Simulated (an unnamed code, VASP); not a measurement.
# Cross-check of Ge (Ge(110)) between VASP and the unnamed code, part 2 of 2

Wanted: the spread between two codes on one cell, functional and k mesh.

VASP 6.6.1 and the unnamed code.

So far: The starting structure; VASP: band structure, PBE.

## 3. The unnamed code: band structure, PBE

Level of this step: the unnamed code beside VASP: Kohn-Sham DFT, plane waves, PBE (unnamed code).

The unnamed code runs on its default PAW (the set named soft_2) files.

The same cell, functional, mesh and smearing now go to the unnamed code, which takes its cutoff from its data sets.

input.yaml

```yaml
crystal:
  lattice:
    - [4.216229333, 0.0, 0.0]
    - [0.0, 5.9626487047, 0.0]
    - [0.0, 0.0, 32.1604852768]
  atoms:
    - { symbol: Ge, position: [0.75, 0.3925401888, 0.7466269892] }
    - { symbol: Ge, position: [0.25, 0.6074598112, 0.7466269892] }
    - { symbol: Ge, position: [0.25, 0.8822692302, 0.6885354716] }
    - { symbol: Ge, position: [0.75, 0.1177307698, 0.6885354716] }
    - { symbol: Ge, position: [0.75, 0.3791443428, 0.6263051184] }
    - { symbol: Ge, position: [0.25, 0.6208556572, 0.6263051184] }
    - { symbol: Ge, position: [0.25, 0.8776658311, 0.5629562552] }
    - { symbol: Ge, position: [0.75, 0.1223341689, 0.5629562552] }
    - { symbol: Ge, position: [0.75, 0.3786345883, 0.5] }
    - { symbol: Ge, position: [0.25, 0.6213654117, 0.5] }
    - { symbol: Ge, position: [0.25, 0.8776658311, 0.4370437448] }
    - { symbol: Ge, position: [0.75, 0.1223341689, 0.4370437448] }
    - { symbol: Ge, position: [0.75, 0.3791443428, 0.3736948816] }
    - { symbol: Ge, position: [0.25, 0.6208556572, 0.3736948816] }
    - { symbol: Ge, position: [0.25, 0.8822692302, 0.3114645284] }
    - { symbol: Ge, position: [0.75, 0.1177307698, 0.3114645284] }
    - { symbol: Ge, position: [0.75, 0.3925401888, 0.2533730108] }
    - { symbol: Ge, position: [0.25, 0.6074598112, 0.2533730108] }
hamiltonian:
  xc: pbe
  pseudopotentials: { kind: paw }
kpoints:
  mp_grid: { grid: [6, 4, 1] }
  band_path:
    path:
      - [0.0, 0.0, 0.0]
      - [0.07692, 0.0, 0.0]
      - [0.15385, 0.0, 0.0]
      - [0.26923, 0.0, 0.0]
      - [0.34615, 0.0, 0.0]
      - [0.42308, 0.0, 0.0]
      - [0.5, 0.0, 0.0]
      - [0.5, 0.07692, 0.0]
      - [0.5, 0.19231, 0.0]
      - [0.5, 0.26923, 0.0]
      - [0.5, 0.34615, 0.0]
      - [0.5, 0.46154, 0.0]
      - [0.5, 0.5, 0.0]
      - [0.42308, 0.5, 0.0]
      - [0.30769, 0.5, 0.0]
      - [0.23077, 0.5, 0.0]
      - [0.11538, 0.5, 0.0]
      - [0.03846, 0.5, 0.0]
      - [0.0, 0.5, 0.0]
      - [0.0, 0.38462, 0.0]
      - [0.0, 0.30769, 0.0]
      - [0.0, 0.23077, 0.0]
      - [0.0, 0.11538, 0.0]
      - [0.0, 0.03846, 0.0]
      - [0.03846, 0.03846, 0.0]
      - [0.11538, 0.11538, 0.0]
      - [0.19231, 0.19231, 0.0]
      - [0.30769, 0.30769, 0.0]
      - [0.38462, 0.38462, 0.0]
      - [0.5, 0.5, 0.0]
    npoints: 1
scf:
  occupations: { method: gaussian, width: 0.03 }
  n_extra_bands: 15
efield:
  axis: 3
  dipole_correction: true
  ramp_width: 0.04
output:
  forces: true
  eigenvalues: true
```

Started as:

```
dft run input.yaml --threads 4 --pin off --max-ram 18432MiB --backend cpu --events-out ev --progress --plain --runs-dir out
```

Numbers of over 12 decimals in the logs are rounded to 6 here.

What it wrote:

```text
scf.n_extra_bands = 15 over 126 filled bands (N_el = 252.0): the run solves 141 bands
Engine: dft, aarch64-unknown-linux-gnu
Pseudopotentials: kind: paw
Pseudopotential: Ge, paw, valence charge 14, recommended cutoff 420 eV (normal), Ge.paw
Functional definition: PBE
  parameter kappa = 0.804
  parameter beta = 0.066725
  exchange = pbe_x(kappa = kappa, mu = beta*pi^2/3)
  correlation = pbe_c(beta = beta)
Crystal: 18 atoms, lattice volume = 808.511 Å³
Basis set: ecut = 420 eV, 15735 PW (Γ), exchange–correlation on 60×80×432 points (8 copies of the dense FFT grid, shifted against one another)
Bands: 141, of which v1, the nominal top of the filled ones, is band 126 counted from 1 (125 counted from 0)
Symmetry: 4 space group operations
k-points: 12 of 24
Non-local potential: Ge, projectors of the file, l = 0: 2, l = 1: 2, l = 2: 3, l = 3: 1
PAW form: soft (Blöchl's): semilocal exchange-correlation on the pseudo side does not see the compensation charge
PAW one-centre angular grid: Ge, 590 points (default); XC on 64 Gauss nodes
Initial density: superposition of atomic densities (neutral atoms: chi_scale 0, normalization atom), corrected by the library's trained network
Initial wavefunctions: pseudopotential atomic-orbital guess
Functional: x = pbe(κ = 0.804, μ = 0.219515), c = pbe(β = 0.066725)
SCF iter   1: F=—  HF=-77305.762150 eV  |F-HF|=—  |Δ(HF+E_count)|=         —  Δρ=2.10e-3  dr2=5.51e-2  ethr=1.77e-3  p=0.000 e·Å  D=1.28e-13 V/Å  ΔV_dip=-0.00 eV  dr2_dipole=4.86e-6  V_vac-E_F(+/−)=4.48/4.48 eV  ⟨swp⟩=6.2  Hψ=5940  notcnv=0  defer=23
efield: sawtooth ramp at fractional position 0.9800 (placed from the atoms, in the widest stretch of the axis that holds none; the zero of the levels goes with the place), width 0.0400; the density the first Hamiltonian is built on has a dipole p = 0.000 e·Å; the dipole correction subtracts the counter field D = 1.28e-13 V/Å, which shifts the + side's vacuum level by -0.00 eV against the − side's; the planar-averaged density in the ramp window peaks in size at 4.5e-5 e/Å³
preconditioner: auto → LDOS  [insulator: Δε(μ)=0.038 eV  Ē_g=20.940 eV  σ=0.030 eV  W_gap=0.52  n_scr=164 (ndim 8)  ℏωp=20.7 eV  f_vac=0.435  D(μ)=13.23/eV (n_scr^D=60)  ε∞_Penn≈2.0  β→1.0]
SCF iter   2: F=—  HF=-77305.753334 eV  |F-HF|=—  |Δ(HF+E_count)|=   8.82e-3  Δρ=8.68e-4  dr2=1.81e-2  ethr=2.19e-5  p=-0.000 e·Å  D=-7.20e-6 V/Å  ΔV_dip=0.00 eV  dr2_dipole=4.12e-6  V_vac-E_F(+/−)=4.55/4.55 eV  ⟨swp⟩=2.0  Hψ=2926  notcnv=0  defer=93
SCF iter   3: F=—  HF=-77305.751832 eV  |F-HF|=—  |Δ(HF+E_count)|=   1.50e-3  Δρ=3.61e-4  dr2=3.66e-3  ethr=7.17e-6  p=-0.000 e·Å  D=-2.44e-6 V/Å  ΔV_dip=0.00 eV  dr2_dipole=3.13e-7  V_vac-E_F(+/−)=4.57/4.57 eV  ⟨swp⟩=2.2  Hψ=2497  notcnv=0  defer=93
SCF iter   4: F=—  HF=-77305.751558 eV  |F-HF|=—  |Δ(HF+E_count)|=   2.74e-4  Δρ=1.83e-4  dr2=1.38e-3  ethr=1.45e-6  p=-0.000 e·Å  D=-6.23e-7 V/Å  ΔV_dip=0.00 eV  dr2_dipole=1.46e-8  V_vac-E_F(+/−)=4.58/4.58 eV  ⟨swp⟩=2.8  Hψ=3214  notcnv=0  defer=93
SCF iter   5: F=—  HF=-77305.751382 eV  |F-HF|=—  |Δ(HF+E_count)|=   1.76e-4  Δρ=6.66e-5  dr2=4.20e-4  ethr=5.48e-7  p=-0.000 e·Å  D=-4.40e-8 V/Å  ΔV_dip=0.00 eV  dr2_dipole=9.33e-12  V_vac-E_F(+/−)=4.59/4.59 eV  ⟨swp⟩=2.9  Hψ=3132  notcnv=0  defer=93
SCF iter   6: F=—  HF=-77305.751347 eV  |F-HF|=—  |Δ(HF+E_count)|=   3.48e-5  Δρ=3.05e-5  dr2=5.07e-5  ethr=1.67e-7  p=0.000 e·Å  D=4.66e-7 V/Å  ΔV_dip=-0.00 eV  dr2_dipole=1.11e-8  V_vac-E_F(+/−)=4.60/4.60 eV  ⟨swp⟩=2.0  Hψ=1850  notcnv=0  defer=93
SCF iter   7: F=—  HF=-77305.751154 eV  |F-HF|=—  |Δ(HF+E_count)|=   1.94e-4  Δρ=1.87e-5  dr2=7.17e-6  ethr=2.01e-8  p=0.000 e·Å  D=3.15e-7 V/Å  ΔV_dip=-0.00 eV  dr2_dipole=3.32e-9  V_vac-E_F(+/−)=4.60/4.60 eV  ⟨swp⟩=3.0  Hψ=3109  notcnv=0  defer=93
SCF iter   8: F=—  HF=-77305.751155 eV  |F-HF|=—  |Δ(HF+E_count)|=   8.42e-7  Δρ=6.21e-6  dr2=1.02e-6  ethr=2.84e-9  p=0.000 e·Å  D=1.41e-7 V/Å  ΔV_dip=-0.00 eV  dr2_dipole=3.14e-10  V_vac-E_F(+/−)=4.60/4.60 eV  ⟨swp⟩=2.0  Hψ=3050  notcnv=0  defer=93
SCF iter   9: F=—  HF=-77305.751155 eV  |F-HF|=—  |Δ(HF+E_count)|=   3.66e-7  Δρ=2.65e-6  dr2=1.58e-7  ethr=4.04e-10  p=0.000 e·Å  D=5.25e-8 V/Å  ΔV_dip=-0.00 eV  dr2_dipole=1.95e-11  V_vac-E_F(+/−)=4.60/4.60 eV  ⟨swp⟩=2.3  Hψ=2421  notcnv=0  defer=93
SCF iter  10: F=-77305.751155 eV  HF=-77305.751155 eV  |F-HF|=8.80e-9  |Δ(HF+E_count)|=   6.68e-8  Δρ=1.05e-6  dr2=2.99e-8  ethr=3.97e-11  p=0.000 e·Å  D=1.93e-8 V/Å  ΔV_dip=-0.00 eV  dr2_dipole=9.27e-13  V_vac-E_F(+/−)=4.60/4.60 eV  ⟨swp⟩=10.3  Hψ=6378  notcnv=0
SCF 1 converged in 10 iterations: F = -77305.751155 eV  dr2 = 2.99e-8
  greatest PAW one-centre occupation: 0.998 electrons in one spin orbital (limit 2), on the Ge atom at site 17 (counted from 0), in its partial waves of l = 2
NSCF: frozen V_eff on 30 k-points
efield: sawtooth ramp at fractional position 0.9800 (kept from the solve that this one continues, or follows in the run), width 0.0400; the density the first Hamiltonian is built on has a dipole p = 0.000 e·Å; the dipole correction subtracts the counter field D = 1.93e-8 V/Å, which shifts the + side's vacuum level by -0.00 eV against the − side's; the planar-averaged density in the ramp window peaks in size at 2.0e-5 e/Å³
SCF converged after 10 iterations
Free energy (F): -77305.751155 eV
Harris-Foulkes:  -77305.751155 eV  (|F-HF|=8.80e-9)
Internal energy: -77305.745286 eV  (E = F + TS)
E sigma→0 (E₀):  -77305.748220 eV
Entropy (-TS):   -0.005869 eV (-0.326 meV/atom)
Fermi energy:    2.003947 eV
Dipole field:    D = -0.000001 V/Å  (p = -0.000003 e·Å, saw-weighted, corrected)
Work function:   Φ+ = 4.6042 eV   Φ− = 4.6042 eV
Levels:          The Fermi level and band energies are counted from a zero that moves with the ramp; work functions are not
--- Per-component energies (eV) ---
  E_band       = -4285.259861
  E_kinetic    = 1980.339204
  E_local      = -285504.572113  (includes V_loc(G=0)·N_el)
  E_nonlocal   = 7512.091423
  E_hartree    = 139234.558886
  E_xc         = -1347.510126
  E_vxc        = -1144.819060  (∫ρ·V_xc dr)
  E_paw        = -36338.274820  (= ΣΔE_a)
  E_vpaw       = -5597.425399  (= ΣTr[D̂ρ^β])
  E_aug_tail   = 0.005262  (compensation charges beyond the density's cutoff)
  E_efield     = 0.000000  (sawtooth field / dipole correction)
  E_vefield    = 0.000000  (∫n·V_field dr)
  E_ewald      = 97157.616997
  E_smearing   = -0.005869  (= −TS)
  E_closure    = -0.000000  (closes the sum)
  Σ components = -77305.751155   (vs F -77305.751155, Δ=0.00e0)
--- Forces (eV/Å), atoms counted from 1 ---
  atom   1  Ge     0.00000000     0.00928160    -0.03849496
  atom   2  Ge     0.00000000    -0.00928160    -0.03849496
  atom   3  Ge     0.00000000     0.00355141    -0.01344770
  atom   4  Ge     0.00000000    -0.00355141    -0.01344770
  atom   5  Ge     0.00000000    -0.01337028    -0.01365375
  atom   6  Ge     0.00000000     0.01337028    -0.01365375
  atom   7  Ge     0.00000000    -0.01161943    -0.01068739
  atom   8  Ge     0.00000000     0.01161943    -0.01068739
  atom   9  Ge     0.00000000    -0.01469713    -0.00000004
  atom  10  Ge     0.00000000     0.01469713    -0.00000004
  atom  11  Ge     0.00000000    -0.01161967     0.01068738
  atom  12  Ge     0.00000000     0.01161967     0.01068738
  atom  13  Ge     0.00000000    -0.01337039     0.01365374
  atom  14  Ge     0.00000000     0.01337039     0.01365374
  atom  15  Ge     0.00000000     0.00355133     0.01344775
  atom  16  Ge     0.00000000    -0.00355133     0.01344775
  atom  17  Ge     0.00000000     0.00928172     0.03849499
  atom  18  Ge     0.00000000    -0.00928172     0.03849499
  max |Σ_I F_I| component: 9.50e-8 eV/Å
--- Band table (eV; the first three rows and the last of 12) ---
  k-point 0: bands = [... 122 lower, 1.3576, 1.6103, 1.8007, 2.1460, 2.2201, 2.5812, 2.6666, 2.7729, ... 11 higher]
  k-point 1: bands = [... 122 lower, 1.1254, 1.1259, 1.5583, 1.6619, 2.1338, 2.2606, 2.6421, 2.7051, ... 11 higher]
  k-point 2: bands = [... 122 lower, 0.6203, 0.6348, 1.1699, 1.4281, 1.5348, 1.8891, 2.3920, 2.5156, ... 11 higher]
  k-point 11: bands = [... 122 lower, 0.5564, 0.5564, 1.5043, 1.5043, 2.0869, 2.0869, 3.1904, 3.1904, ... 11 higher]
```

The job ended after 2 min (4 threads of Arm Neoverse V1, shared host; peak memory 3.6 GiB).

## 4. Comparison

Known differences besides the PAW data sets themselves: the data sets hold 252 valence electrons in the unnamed code (default PAW (the set named soft_2) files) and 72 in VASP; the cutoff is 420 eV in the unnamed code and 320 eV in VASP (PREC = Normal, projectors in real space); VASP leaves aspherical gradient terms in its spheres out (LASPH is not set), the unnamed code keeps them. Total energies have different zeros and are not compared.

Compared:

| quantity | unnamed code | VASP | difference |
| --- | --- | --- | --- |
| work function, lower of the two faces (eV) | 4.60 | 4.60 | 0.00 |
| work function, higher of the two faces (eV) | 4.60 | 4.60 | 0.00 |

At this near-relaxed geometry the largest component of a force difference is 42 meV/Å. Levels from 3 eV below to 2 eV above the Fermi level differ by 5 meV r.m.s. and 23 meV at most; each VASP level is matched to the nearest of the unnamed code, which flatters the figure a little.

## 5. What moves the difference

The difference is large enough to ask for its cause, so further runs change the set-up of one program at a time, as the table lists.

| run | r.m.s. force difference (meV/Å) |
| --- | --- |
| as above | 14 |
| unnamed code's larger PAW set (cutoff 560 eV) | 14 |
| norm-conserving potentials (cutoff 1061 eV) | 14 |

Wall times of the further runs, in the table's order: the unnamed code 3.9 min and the unnamed code 8.4 min, on 4 threads of Arm Neoverse V1, shared host.

## 6. Outcome

```yaml
r_m_s_force_difference_band_structure_pbe: 14 meV/Å
```

In words: The r.m.s. force difference is 14 meV/Å (band structure, PBE), beyond the 12 meV/Å picked in this series as the mark of a large difference. For band structure, PBE: no further run halves the r.m.s. force difference; only the unnamed code's side was varied, and the unnamed code's runs with other potentials lie closer to each other than to VASP, which for this quantity points to VASP's side; this was not tested here. Differences of this kind measure data sets and numerical settings, not the functional's error against experiment.

[Lines on the potential files, build, host, timing and source positions are cut from VASP's logs without a mark.]

[Logs are printed without paths, hosts, clocks, repeated set-up lines and the standing remarks that a program may print on its own settings, such as how far it seeks lower states.]

[Hosts, paths, dates, database ids (printed as entryN), source tags and the programs' standing remarks are cut or masked in the printed files.]
